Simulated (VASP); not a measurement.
All values below come from vdW-DF-cx, VASP's PBE PAW potentials (set 64) (plane waves; VASP).

VASP input:

### INCAR
```
SYSTEM  =  ZrB2
PREC  =  Accurate; ENCUT  =  520; LREAL  =  .FALSE.
LASPH  =  .TRUE.
EDIFF  =  1E-7; NELM  =  100; ALGO  =  Normal
LMAXMIX  =  4
ISMEAR  =  1; SIGMA  =  0.1
GGA  =  CX; LUSE_VDW  =  .TRUE.; AGGAC  =  0.0
IBRION  =  2; NSW  =  30; ISIF  =  4
EDIFFG  =  -0.01
LWAVE  =  .FALSE.; LCHARG  =  .FALSE.
```

### POSCAR
```
ZrB2
1
    1.5825213308    -2.7410078167     0.0000000000
    1.5825213308     2.7410078167     0.0000000000
    0.0000000000     0.0000000000     3.5252866673
Zr B
1 2
Direct
  0.0000000000   0.0000000000   0.0000000000
  0.3333330000   0.6666670000   0.5000000000
  0.6666670000   0.3333330000   0.5000000000
```

File KPOINTS:
```
Automatic mesh
0
Gamma
11 11 9
0 0 0
```

POTCAR, in this order: Zr_sv B (PBE.64 set). Program: vasp_std.

Output

**OSZICAR**
```
       N       E                     dE             d eps       ncg     rms          rms(c)
DAV:   1     0.113447407292E+03    0.11345E+03   -0.98656E+03  2080   0.138E+03
DAV:   2    -0.185587582901E+02   -0.13201E+03   -0.12761E+03  2408   0.335E+02
DAV:   3    -0.240847076415E+02   -0.55259E+01   -0.54761E+01  3322   0.593E+01
DAV:   4    -0.242037010941E+02   -0.11899E+00   -0.11893E+00  2585   0.824E+00
DAV:   5    -0.242081506129E+02   -0.44495E-02   -0.44494E-02  3242   0.108E+00    0.223E+01
DAV:   6    -0.217605186731E+02    0.24476E+01   -0.69437E+00  2530   0.189E+01    0.914E+00
DAV:   7    -0.217223341600E+02    0.38185E-01   -0.89024E-01  3178   0.621E+00    0.308E+00
DAV:   8    -0.217240134102E+02   -0.16793E-02   -0.10834E-01  2540   0.310E+00    0.807E-01
DAV:   9    -0.217205594770E+02    0.34539E-02   -0.19696E-02  2613   0.118E+00    0.145E-01
DAV:  10    -0.217205113332E+02    0.48144E-04   -0.96796E-04  2672   0.295E-01    0.433E-02
DAV:  11    -0.217205229025E+02   -0.11569E-04   -0.29963E-05  2708   0.642E-02    0.143E-02
DAV:  12    -0.217205228585E+02    0.44031E-07   -0.26212E-06  2675   0.181E-02    0.319E-03
DAV:  13    -0.217205228221E+02    0.36387E-07   -0.39456E-07  2548   0.571E-03
   1 F= -.21720523E+02 E0= -.21720538E+02  d E =-.217205E+02
```

OUTCAR:
```
------------------------ aborting loop because EDIFF is reached ----------------------------------------
  FORCE on cell =-STRESS in cart. coord.  units (eV):
  Direction    XX          YY          ZZ          XY          YZ          ZX
  --------------------------------------------------------------------------------------
  Total       -0.0038296     -0.0038296     -0.0240655      0.0000000      0.0000000      0.0000000
  in kB       -0.2006217     -0.2006217     -1.2607261      0.0000000      0.0000000      0.0000000
  external PRESSURE =      -0.5539898 kB  Pullay stress =       0.0000000 kB
  volume of cell :       30.58
      direct lattice vectors                 reciprocal lattice vectors
     1.582521331 -2.741007817  0.000000000     0.315951507 -0.182414657  0.000000000
     1.582521331  2.741007817  0.000000000     0.315951507  0.182414657  0.000000000
     0.000000000  0.000000000  3.525286667     0.000000000  0.000000000  0.283664874
 POSITION                                       TOTAL-FORCE (eV/Angst)
 -----------------------------------------------------------------------------------
      0.00000      0.00000      0.00000         0.000000      0.000000      0.000000
      1.58252      0.91367      1.76264         0.000000      0.000000      0.000000
      1.58252     -0.91367      1.76264        -0.000000     -0.000000     -0.000000
 -----------------------------------------------------------------------------------
    total drift:                                0.000000     -0.000000      0.000000
  FREE ENERGIE OF THE ION-ELECTRON SYSTEM (eV)
  ---------------------------------------------------
  free  energy   TOTEN  =       -21.7205228221 eV

  energy  without entropy=      -21.7205689962  energy(sigma->0) =      -21.72053821

 reached required accuracy - stopping structural energy minimisation
```
(Selected blocks of OUTCAR.)

OUTCAR:
```
 val. band max:       10.3453830921   @ k =   0.1818   0.1818   0.1111

 cond. band min:      10.4981107780   @ k =   0.2727   0.1818   0.0000


 Fermi energy:        10.4709940130

 k-point     1 :       0.0000    0.0000    0.0000
  band No.  band energies     occupation
      1     -38.0154      2.00000
      2     -16.2444      2.00000
      3     -15.6760      2.00000
      4     -15.6759      2.00000
      5      -2.1877      2.00000
      6       7.9025      2.00000
      7       7.9025      2.00000
      8       7.9257      2.00000
      9       8.2250      2.00000
     10      13.9474      0.00000
     11      13.9474      0.00000
     12      14.7428      0.00000
     13      14.7429      0.00000

 k-point     2 :       0.0909    0.0000    0.0000
  band No.  band energies     occupation
      1     -38.0061      2.00000
      2     -16.2305      2.00000
      3     -15.7577      2.00000
      4     -15.6936      2.00000
      5      -2.0216      2.00000
      6       7.4251      2.00000
      7       7.9086      2.00000
      8       8.0395      2.00000
      9       8.0839      2.00000
     10      13.8380      0.00000
     11      13.8439      0.00000
     12      14.1872      0.00000
     13      14.2106      0.00000

 k-point     3 :       0.1818    0.0000    0.0000
  band No.  band energies     occupation
      1     -37.9809      2.00000
      2     -16.1931      2.00000
      3     -15.9713      2.00000
      4     -15.7407      2.00000
      5      -1.5459      2.00000
      6       6.3298      2.00000
      7       7.6178      2.00000
      8       7.8830      2.00000
      9       8.4126      2.00000
     10      12.8684      0.00000
     11      13.5832      0.00000
     12      13.8727      0.00000
     13      14.5242      0.00000

 k-point     4 :       0.2727    0.0000    0.0000
  band No.  band energies     occupation
      1     -37.9476      2.00000
      2     -16.2401      2.00000
      3     -16.1436      2.00000
...
```

The compound is ZrB2 in the AlB2 type structure. It was relaxed first. ZrB2 is a metal: the space between the printed valence band maximum and conduction band minimum comes from the finite k-mesh and is no band gap.
